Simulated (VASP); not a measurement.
All values below come from PBE GGA, VASP's PBE PAW potentials (set 64) (plane waves; VASP 6.6.1).

Input for VASP

INCAR:
```
! general
SYSTEM  = Cd32Te31
PREC    = Normal
ENCUT   = 400
LREAL   = Auto
LASPH   = .True.
ISYM    = 0

! electronic loop
EDIFF   = 1E-5
NELM    = 100
NELMIN  = 4
ALGO    = Fast
LMAXMIX = 4

! smearing
ISMEAR  = 0
SIGMA   = 0.05

! functional
GGA     = PE

! ions
IBRION  = 2
NSW     = 60
ISIF    = 2
EDIFFG  = -0.03

! output
LWAVE   = .True.
LCHARG  = .False.
```

### POSCAR
```
Cd32Te31
1
   13.2498873591     0.0000000000     0.0000000000
    0.0000000000    13.2498873591    -0.0000000000
   -0.0000000000    -0.0000000000    13.2498873591
Cd Te
32 31
Direct
  0.5000000000   0.0000000000   0.0000000000
  0.7500000000   0.2500000000   0.0000000000
  0.7500000000   0.0000000000   0.2500000000
  0.0000000000   0.0000000000   0.0000000000
  0.2500000000   0.2500000000   0.0000000000
  0.5000000000   0.5000000000   0.0000000000
  0.7500000000   0.7500000000   0.0000000000
  0.2500000000   0.0000000000   0.2500000000
  0.4981260000   0.2466770000   0.2532960000
  0.7503600000   0.5036060000   0.2530660000
  0.5000000000   0.0000000000   0.5000000000
  0.7534390000   0.2537240000   0.4984680000
  0.7500000000   0.0000000000   0.7500000000
  0.0000000000   0.5000000000   0.0000000000
  0.2500000000   0.7500000000   0.0000000000
  0.0000000000   0.2500000000   0.2500000000
  0.2500000000   0.5000000000   0.2500000000
  0.5000000000   0.7500000000   0.2500000000
  0.0000000000   0.0000000000   0.5000000000
  0.2500000000   0.2500000000   0.5000000000
  0.5009370000   0.5036140000   0.5012780000
  0.7500000000   0.7500000000   0.5000000000
  0.2500000000   0.0000000000   0.7500000000
  0.5000000000   0.2500000000   0.7500000000
  0.7500000000   0.5000000000   0.7500000000
  0.0000000000   0.7500000000   0.2500000000
  0.0000000000   0.5000000000   0.5000000000
  0.2500000000   0.7500000000   0.5000000000
  0.0000000000   0.2500000000   0.7500000000
  0.2500000000   0.5000000000   0.7500000000
  0.5000000000   0.7500000000   0.7500000000
  0.0000000000   0.7500000000   0.7500000000
  0.6250000000   0.1250000000   0.1250000000
  0.8750000000   0.3750000000   0.1250000000
  0.8750000000   0.1250000000   0.3750000000
  0.1250000000   0.1250000000   0.1250000000
  0.3750000000   0.3750000000   0.1250000000
  0.6250000000   0.6250000000   0.1250000000
  0.8750000000   0.8750000000   0.1250000000
  0.3750000000   0.1250000000   0.3750000000
  0.8750000000   0.6250000000   0.3750000000
  0.6250000000   0.1250000000   0.6250000000
  0.8750000000   0.3750000000   0.6250000000
  0.8750000000   0.1250000000   0.8750000000
  0.1250000000   0.6250000000   0.1250000000
  0.3750000000   0.8750000000   0.1250000000
  0.1250000000   0.3750000000   0.3750000000
  0.3750000000   0.6250000000   0.3750000000
  0.6250000000   0.8750000000   0.3750000000
  0.1250000000   0.1250000000   0.6250000000
  0.3750000000   0.3750000000   0.6250000000
  0.6250000000   0.6250000000   0.6250000000
  0.8750000000   0.8750000000   0.6250000000
  0.3750000000   0.1250000000   0.8750000000
  0.6250000000   0.3750000000   0.8750000000
  0.8750000000   0.6250000000   0.8750000000
  0.1250000000   0.8750000000   0.3750000000
  0.1250000000   0.6250000000   0.6250000000
  0.3750000000   0.8750000000   0.6250000000
  0.1250000000   0.3750000000   0.8750000000
  0.3750000000   0.6250000000   0.8750000000
  0.6250000000   0.8750000000   0.8750000000
  0.1250000000   0.8750000000   0.8750000000
```

### KPOINTS
```
K-points
0
gamma
 1 1 1
0 0 0
```

POTCAR, in this order: Cd Te (PBE.64 set). Program: vasp_gam.

Output of the run:

**OUTCAR**
```
 ion  position               nearest neighbor table
   1  0.500  0.000  0.000-  33 2.87  46 2.87  54 2.87  62 2.87
   2  0.750  0.250  0.000-  33 2.87  34 2.87  44 2.87  55 2.87
   3  0.750  0.000  0.250-  33 2.87  35 2.87  39 2.87  49 2.87
   4  0.000  0.000  0.000-  36 2.87  39 2.87  44 2.87  63 2.87
   5  0.250  0.250  0.000-  36 2.87  37 2.87  54 2.87  60 2.87
   6  0.500  0.500  0.000-  37 2.87  38 2.87  55 2.87  61 2.87
   7  0.750  0.750  0.000-  38 2.87  39 2.87  56 2.87  62 2.87
   8  0.250  0.000  0.250-  36 2.87  40 2.87  46 2.87  57 2.87
   9  0.498  0.247  0.253-  40 2.80  33 2.88  37 2.91
  10  0.750  0.504  0.253-  41 2.82  38 2.87  34 2.92
  11  0.500  0.000  0.500-  40 2.87  42 2.87  49 2.87  59 2.87
  12  0.753  0.254  0.498-  43 2.83  35 2.86  42 2.94
  13  0.750  0.000  0.750-  42 2.87  44 2.87  53 2.87  62 2.87
  14  0.000  0.500  0.000-  34 2.87  45 2.87  56 2.87  60 2.87
  15  0.250  0.750  0.000-  45 2.87  46 2.87  61 2.87  63 2.87
  16  0.000  0.250  0.250-  34 2.87  35 2.87  36 2.87  47 2.87
  17  0.250  0.500  0.250-  37 2.87  45 2.87  47 2.87  48 2.87
  18  0.500  0.750  0.250-  38 2.87  46 2.87  48 2.87  49 2.87
  19  0.000  0.000  0.500-  35 2.87  50 2.87  53 2.87  57 2.87
  20  0.250  0.250  0.500-  40 2.87  47 2.87  50 2.87  51 2.87
  21  0.501  0.504  0.501-  52 2.82  48 2.86  51 2.89
  22  0.750  0.750  0.500-  41 2.87  49 2.87  52 2.87  53 2.87
  23  0.250  0.000  0.750-  50 2.87  54 2.87  59 2.87  63 2.87
  24  0.500  0.250  0.750-  42 2.87  51 2.87  54 2.87  55 2.87
...
```

**OSZICAR**
```
...
DAV:   1    -0.147091238734E+03    0.59977E-02   -0.10560E+01   712   0.464E+00    0.509E-01
RMM:   2    -0.147097105731E+03   -0.58670E-02   -0.66430E-02   684   0.422E-01    0.101E-01
RMM:   3    -0.147098032710E+03   -0.92698E-03   -0.96305E-03   685   0.162E-01    0.107E-01
RMM:   4    -0.147098082041E+03   -0.49330E-04   -0.13717E-03   688   0.620E-02    0.880E-02
RMM:   5    -0.147098067264E+03    0.14777E-04   -0.37726E-04   686   0.321E-02    0.177E-02
RMM:   6    -0.147098071700E+03   -0.44364E-05   -0.60646E-05   534   0.114E-02
  21 F= -.14709807E+03 E0= -.14709807E+03  d E =-.404784E-01
       N       E                     dE             d eps       ncg     rms          rms(c)
DAV:   1    -0.147097545676E+03    0.52159E-03   -0.26027E+01   684   0.743E+00    0.788E-01
RMM:   2    -0.147112471200E+03   -0.14926E-01   -0.16786E-01   684   0.683E-01    0.163E-01
RMM:   3    -0.147114825990E+03   -0.23548E-02   -0.24197E-02   685   0.260E-01    0.176E-01
RMM:   4    -0.147114964256E+03   -0.13827E-03   -0.34484E-03   688   0.994E-02    0.139E-01
RMM:   5    -0.147114964319E+03   -0.62420E-07   -0.92677E-04   687   0.504E-02    0.279E-02
RMM:   6    -0.147114977675E+03   -0.13356E-04   -0.16091E-04   590   0.184E-02    0.223E-02
RMM:   7    -0.147114978422E+03   -0.74703E-06   -0.31793E-05   451   0.839E-03
  22 F= -.14711498E+03 E0= -.14711498E+03  d E =-.169067E-01
       N       E                     dE             d eps       ncg     rms          rms(c)
DAV:   1    -0.147105294942E+03    0.96827E-02   -0.28036E+01   696   0.771E+00    0.812E-01
RMM:   2    -0.147121429757E+03   -0.16135E-01   -0.18124E-01   684   0.709E-01    0.171E-01
RMM:   3    -0.147123971904E+03   -0.25421E-02   -0.26099E-02   685   0.270E-01    0.187E-01
RMM:   4    -0.147124120492E+03   -0.14859E-03   -0.37265E-03   688   0.103E-01    0.146E-01
RMM:   5    -0.147124122513E+03   -0.20206E-05   -0.10189E-03   687   0.527E-02    0.291E-02
RMM:   6    -0.147124136339E+03   -0.13826E-04   -0.17571E-04   593   0.192E-02    0.233E-02
RMM:   7    -0.147124137231E+03   -0.89183E-06   -0.35976E-05   455   0.890E-03
  23 F= -.14712414E+03 E0= -.14712414E+03  d E =-.260655E-01
       N       E                     dE             d eps       ncg     rms          rms(c)
DAV:   1    -0.147122502265E+03    0.16341E-02   -0.43378E+00   720   0.303E+00    0.317E-01
RMM:   2    -0.147124982781E+03   -0.24805E-02   -0.27902E-02   684   0.276E-01    0.648E-02
RMM:   3    -0.147125379409E+03   -0.39663E-03   -0.40554E-03   685   0.106E-01    0.736E-02
RMM:   4    -0.147125400814E+03   -0.21406E-04   -0.57828E-04   688   0.406E-02    0.548E-02
RMM:   5    -0.147125403672E+03   -0.28581E-05   -0.15047E-04   637   0.204E-02    0.112E-02
RMM:   6    -0.147125406277E+03   -0.26046E-05   -0.29531E-05   454   0.775E-03
  24 F= -.14712541E+03 E0= -.14712541E+03  d E =-.273346E-01
       N       E                     dE             d eps       ncg     rms          rms(c)
DAV:   1    -0.147127361220E+03   -0.19575E-02   -0.10124E+01   696   0.508E+00    0.420E-01
RMM:   2    -0.147132085602E+03   -0.47244E-02   -0.54132E-02   684   0.433E-01    0.111E-01
RMM:   3    -0.147132802891E+03   -0.71729E-03   -0.77223E-03   684   0.163E-01    0.102E-01
RMM:   4    -0.147132808020E+03   -0.51294E-05   -0.10969E-03   685   0.608E-02    0.638E-02
RMM:   5    -0.147132822007E+03   -0.13987E-04   -0.29220E-04   685   0.301E-02    0.182E-02
RMM:   6    -0.147132822859E+03   -0.85198E-06   -0.59713E-05   543   0.122E-02
  25 F= -.14713282E+03 E0= -.14713282E+03  d E =-.741658E-02
       N       E                     dE             d eps       ncg     rms          rms(c)
DAV:   1    -0.147133728702E+03   -0.90670E-03   -0.34440E+00   712   0.296E+00    0.240E-01
RMM:   2    -0.147135338964E+03   -0.16103E-02   -0.18388E-02   684   0.252E-01    0.639E-02
RMM:   3    -0.147135582803E+03   -0.24384E-03   -0.26176E-03   684   0.951E-02    0.614E-02
RMM:   4    -0.147135583649E+03   -0.84547E-06   -0.37310E-04   685   0.354E-02    0.373E-02
RMM:   5    -0.147135589617E+03   -0.59682E-05   -0.99776E-05   683   0.175E-02
  26 F= -.14713559E+03 E0= -.14713559E+03  d E =-.101833E-01
       N       E                     dE             d eps       ncg     rms          rms(c)
DAV:   1    -0.147130325146E+03    0.52585E-02   -0.13773E+01   696   0.593E+00    0.486E-01
RMM:   2    -0.147136770335E+03   -0.64452E-02   -0.73837E-02   684   0.507E-01    0.129E-01
RMM:   3    -0.147137752501E+03   -0.98217E-03   -0.10550E-02   684   0.191E-01    0.121E-01
RMM:   4    -0.147137762468E+03   -0.99669E-05   -0.15069E-03   686   0.713E-02    0.771E-02
RMM:   5    -0.147137780838E+03   -0.18370E-04   -0.40254E-04   684   0.353E-02    0.216E-02
RMM:   6    -0.147137781825E+03   -0.98631E-06   -0.82940E-05   644   0.144E-02
  27 F= -.14713778E+03 E0= -.14713778E+03  d E =-.123755E-01
       N       E                     dE             d eps       ncg     rms          rms(c)
DAV:   1    -0.147135686520E+03    0.20943E-02   -0.11079E+01   696   0.536E+00    0.477E-01
RMM:   2    -0.147141796909E+03   -0.61104E-02   -0.68437E-02   684   0.477E-01    0.118E-01
RMM:   3    -0.147142684641E+03   -0.88773E-03   -0.95071E-03   684   0.181E-01    0.127E-01
RMM:   4    -0.147142717778E+03   -0.33138E-04   -0.14053E-03   688   0.680E-02    0.906E-02
RMM:   5    -0.147142729027E+03   -0.11248E-04   -0.39688E-04   685   0.344E-02    0.201E-02
RMM:   6    -0.147142732872E+03   -0.38458E-05   -0.72374E-05   527   0.130E-02
  28 F= -.14714273E+03 E0= -.14714273E+03  d E =-.495105E-02
       N       E                     dE             d eps       ncg     rms          rms(c)
DAV:   1    -0.147142910258E+03   -0.18123E-03   -0.68028E-01   736   0.133E+00    0.113E-01
RMM:   2    -0.147143290828E+03   -0.38057E-03   -0.42275E-03   684   0.118E-01    0.305E-02
RMM:   3    -0.147143345977E+03   -0.55149E-04   -0.58457E-04   684   0.447E-02    0.350E-02
RMM:   4    -0.147143347894E+03   -0.19165E-05   -0.86617E-05   671   0.168E-02
  29 F= -.14714335E+03 E0= -.14714335E+03  d E =-.556607E-02
       N       E                     dE             d eps       ncg     rms          rms(c)
DAV:   1    -0.147143466079E+03   -0.12010E-03   -0.15951E-01   712   0.643E-01    0.552E-02
RMM:   2    -0.147143552470E+03   -0.86391E-04   -0.99189E-04   684   0.573E-02    0.169E-02
RMM:   3    -0.147143566406E+03   -0.13936E-04   -0.14145E-04   670   0.219E-02    0.176E-02
RMM:   4    -0.147143567336E+03   -0.92925E-06   -0.21075E-05   415   0.824E-03
  30 F= -.14714357E+03 E0= -.14714357E+03  d E =-.578551E-02
       N       E                     dE             d eps       ncg     rms          rms(c)
DAV:   1    -0.147143465422E+03    0.10098E-03   -0.63221E-01   712   0.128E+00    0.113E-01
RMM:   2    -0.147143811720E+03   -0.34630E-03   -0.39053E-03   684   0.114E-01    0.292E-02
RMM:   3    -0.147143863672E+03   -0.51952E-04   -0.54692E-04   684   0.433E-02    0.311E-02
RMM:   4    -0.147143866011E+03   -0.23386E-05   -0.80765E-05   667   0.163E-02
  31 F= -.14714387E+03 E0= -.14714387E+03  d E =-.608419E-02
       N       E                     dE             d eps       ncg     rms          rms(c)
DAV:   1    -0.147144253773E+03   -0.39010E-03   -0.26589E+00   696   0.264E+00    0.334E-01
RMM:   2    -0.147145897294E+03   -0.16435E-02   -0.19391E-02   684   0.250E-01    0.771E-02
RMM:   3    -0.147146139940E+03   -0.24265E-03   -0.26896E-03   684   0.951E-02    0.657E-02
RMM:   4    -0.147146146703E+03   -0.67627E-05   -0.40418E-04   686   0.362E-02    0.432E-02
RMM:   5    -0.147146150162E+03   -0.34589E-05   -0.11753E-04   681   0.185E-02    0.927E-03
RMM:   6    -0.147146151331E+03   -0.11693E-05   -0.25390E-05   440   0.747E-03
  32 F= -.14714615E+03 E0= -.14714615E+03  d E =-.228532E-02
```

**OUTCAR**
```
------------------------ aborting loop because EDIFF is reached ----------------------------------------
  FORCE on cell =-STRESS in cart. coord.  units (eV):
  Direction    XX          YY          ZZ          XY          YZ          ZX
  --------------------------------------------------------------------------------------
  Total       10.9128410     10.8785842     10.9444653     -0.0181411      0.0402087     -0.0515697
  in kB        7.5164340      7.4928390      7.5382159     -0.0124951      0.0276946     -0.0355197
  external PRESSURE =       7.5158296 kB  Pullay stress =       0.0000000 kB
  volume of cell :     2326.14
      direct lattice vectors                 reciprocal lattice vectors
    13.249887359  0.000000000  0.000000000     0.075472340  0.000000000  0.000000000
     0.000000000 13.249887359  0.000000000     0.000000000  0.075472340  0.000000000
     0.000000000  0.000000000 13.249887359     0.000000000  0.000000000  0.075472340
  FREE ENERGIE OF THE ION-ELECTRON SYSTEM (eV)
  ---------------------------------------------------
  free  energy   TOTEN  =      -147.1461513310 eV

  energy  without entropy=     -147.1461513310  energy(sigma->0) =     -147.14615133

 reached required accuracy - stopping structural energy minimisation
```
(Selected blocks of OUTCAR.)

CONTCAR:
```
Cd32Te31
   1.00000000000000
    13.2498873591000006    0.0000000000000000    0.0000000000000000
     0.0000000000000000   13.2498873591000006    0.0000000000000000
     0.0000000000000000    0.0000000000000000   13.2498873591000006
  Cd              Te
    32    31
Direct
     0.4995925327156133    0.9986960777348278    0.9986550294610509
     0.7502898417740572    0.2497431859518125    0.9960051996993877
     0.7509554452028988    0.9956005519784780    0.2497292419190785
     0.0007438871218010    0.9996381480109349    0.9991437523719767
     0.2486611600002158    0.2502250611571007    0.9988877813956195
     0.4996682104654335    0.5004551997576983    0.9949895667569190
     0.7500161455316153    0.7512503382539166    0.9991941975097840
     0.2488578694970934    0.9989909887194323    0.2502597448061237
     0.4699145605582871    0.2203678484738720    0.2197009455942276
     0.7805629644428870    0.5298840314297772    0.2199574788524732
     0.4997901530186959    0.9954800231010579    0.5003482949236842
     0.7800529744601059    0.2197465518914839    0.5300011248217223
     0.7503851386684923    0.9992479539045224    0.7515194918104522
     0.0013849975980578    0.5005888290542344    0.9989004263661677
     0.2490887397445022    0.7507001977315215    0.9996563243286669
     0.0049815554231232    0.2492124205310945    0.2497825875837126
     0.2450249646737067    0.5007196171323701    0.2496071537936830
     0.4997660496994810    0.7549139129823517    0.2492125132646641
     0.0012293573341918    0.9984057312096335    0.5007498197337671
     0.2448337872744591    0.2491432191031955    0.5005468023594181
     0.4696198833858389    0.5294814683132011    0.5301436736557413
     0.7501875352590390    0.7548327308449143    0.5003677829736860
     0.2496517175142751    0.9997011945589179    0.7507342458297049
     0.4998723461159681    0.2497210589464202    0.7552219061497683
     0.7508512643293160    0.5006669475601940    0.7550949514636431
     0.0010214832882855    0.7516964699465543    0.2503379630165929
     0.0049539344596299    0.5004841422599974    0.5003222312303003
     0.2493445667204401    0.7508237219140129    0.5002692827942148
     0.0008978701537149    0.2505989292627334    0.7512843212244114
     0.2492054546606006    0.5006873585411520    0.7510619518551678
     0.4998569285935381    0.7511669040958054    0.7507670242598272
     0.0005617217602400    0.7509550160014726    0.7506878226636182
     0.6289271898073677    0.1225181353841444    0.1227689412250992
     0.8778829041841270    0.3708681645971125    0.1228201133430769
     0.8777855013616640    0.1224736133263050    0.3712253051592201
     0.1258326959913630    0.1241689568703832    0.1242074289541970
     0.3726111571658941    0.3794127872716203    0.1225262562742392
     0.6211726229688173    0.6268897255076763    0.1228188717717586
     0.8759822875773764    0.8746756104722151    0.1241507551064968
     0.3730134690914501    0.1230508969821974    0.3790463015697345
     0.8773032276295799    0.6274212092561315    0.3791008379118725
     0.6211284011927167    0.1227441558329855    0.6275153909541122
     0.8770576134839320    0.3792804447031302    0.6268359524837167
     0.8757437619018893    0.1247914332137359    0.8745812927405321
     0.1238870086414466    0.6262204879462556    0.1246416962741540
     0.3739908221709735    0.8758331922913868    0.1243233432449030
     0.1250941401876373    0.3749874851056867    0.3749553130472500
     0.3730832025656957    0.6272320954384837    0.3709977097024148
     0.6250884293931597    0.8752256437797148    0.3747948629903953
     0.1238148198371593    0.1242650895344242    0.6262265347289078
     0.3723914307748474    0.3705933587633340    0.6276616389875349
     0.6288777690138340    0.6267902844224675    0.6270639827631855
     0.8753412854488072    0.8757375680091025    0.6260392340712476
     0.3741615262871393    0.1245961232196183    0.8760865555155060
     0.6253226465537081    0.3751363549015260    0.8751242533895590
     0.8759111603115266    0.6261786261960897    0.8760457415917861
     0.1252036088443477    0.8750392123616826    0.3754643910966556
     0.1256663893742716    0.6260264717081820    0.6258711826933930
     0.3741911787834528    0.8745172378975327    0.6257823890099571
     0.1251192530836082    0.3756575480923387    0.8749540670025236
     0.3742421861807730    0.6262462500431143    0.8744331648919935
     0.6250680510826244    0.8750247533807864    0.8749164802148000
     0.1251412176632049    0.8751922531359383    0.8749873768205194
```

File OUTCAR:
```
 val. band max:        2.1856339817   @ k =   0.0000   0.0000   0.0000

 cond. band min:       3.3266077723   @ k =   0.0000   0.0000   0.0000


 Fermi energy:         2.4262388290

 k-point     1 :       0.0000    0.0000    0.0000
  band No.  band energies     occupation
      1      -9.2046      2.00000
      2      -9.0212      2.00000
      3      -9.0198      2.00000
      4      -9.0173      2.00000
      5      -8.9870      2.00000
      6      -8.9845      2.00000
      7      -8.9368      2.00000
      8      -8.9351      2.00000
      9      -8.9332      2.00000
     10      -8.9143      2.00000
     11      -8.8950      2.00000
     12      -8.8947      2.00000
     13      -8.8919      2.00000
     14      -8.8634      2.00000
     15      -8.8607      2.00000
     16      -8.8494      2.00000
     17      -8.8140      2.00000
     18      -8.8134      2.00000
     19      -8.8110      2.00000
     20      -8.7748      2.00000
     21      -8.7731      2.00000
     22      -8.7730      2.00000
     23      -8.7727      2.00000
     24      -8.7715      2.00000
     25      -8.7604      2.00000
     26      -8.7066      2.00000
     27      -8.7041      2.00000
     28      -8.7037      2.00000
     29      -8.6819      2.00000
     30      -8.6811      2.00000
     31      -8.6605      2.00000
     32      -6.5830      2.00000
     33      -6.5818      2.00000
     34      -6.5809      2.00000
     35      -6.5776      2.00000
     36      -6.5774      2.00000
     37      -6.5766      2.00000
     38      -6.5763      2.00000
     39      -6.5723      2.00000
     40      -6.5723      2.00000
     41      -6.5668      2.00000
     42      -6.5659      2.00000
     43      -6.5658      2.00000
     44      -6.5420      2.00000
     45      -6.5418      2.00000
     46      -6.5408      2.00000
     47      -6.5394      2.00000
     48      -6.5389      2.00000
     49      -6.5380      2.00000
     50      -6.5373      2.00000
     51      -6.5369      2.00000
...
```

The supercell is sampled at Γ alone, which is coarse: total energies, pressure and levels can be off, energies of defects by several tenths of an eV. Unless said otherwise, spin-orbit coupling is left out, though it shifts the bands of the heavy elements here.

The cell is a supercell with a defect, built from CdTe (zinc blende): vac_Te. The run is not spin-polarised, so no state with unpaired spins was tried. The four Cd atoms around the vacancy moved outward, and the highest filled level (2.19 eV) looks like the host's conduction-band edge at Γ, not a level localised on the vacancy. The result thus resembles an ionised vacancy with two electrons in the conduction band, and the step from 2.19 to 3.33 eV is not the band gap of CdTe. Another minimum, with the Cd atoms drawn inward and the electron pair held at the vacancy, may lie lower.
